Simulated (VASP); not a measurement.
Input:

```xyz
4
Lattice="3.6605 0.0000 0.0000 0.0000 3.6605 0.0000 0.0000 0.0000 3.6605" Properties=species:S:1:pos:R:3 pbc="T T T"
Fe     0.0000     1.8302     1.8302
Fe     1.8302     0.0000     1.8302
Fe     1.8302     1.8302     0.0000
Ge     0.0000     0.0000     0.0000
```

These are r2SCAN meta-GGA, VASP's PBE PAW potentials (set 64) (plane waves; VASP 6.6.1) values and carry that method's errors. Numerical set-up: 400 eV cut-off, 11×11×11 Γ-centred mesh, tetrahedra with Blöchl corrections, potentials Fe Ge_d.

The run has a spin-polarised start.

Question: What does the run give for the cell moment, energy per atom (σ→0), band gap (over mesh and band path) with the smallest direct gap where there is one?

Answer: 
```
Property                                                               Value
----------------------------------  ----------------------------------------
band gap (over mesh and band path)  none (metal, semimetal or under 0.01 eV)
cell moment                                                          7.77 μB
energy per atom (σ→0)                                        -14.323 eV/atom
```

Question: Give the moment on each site (PAW-sphere projection).

Answer: 
```tsv
site	moment (μB)
Fe1	2.69
Fe2	2.69
Fe3	2.69
Ge4	-0.16
```

The structure comes from a computed database's Fe3Ge entry (Pm-3m); how it stands against other phases isn't given here. The cell was not relaxed at this level.
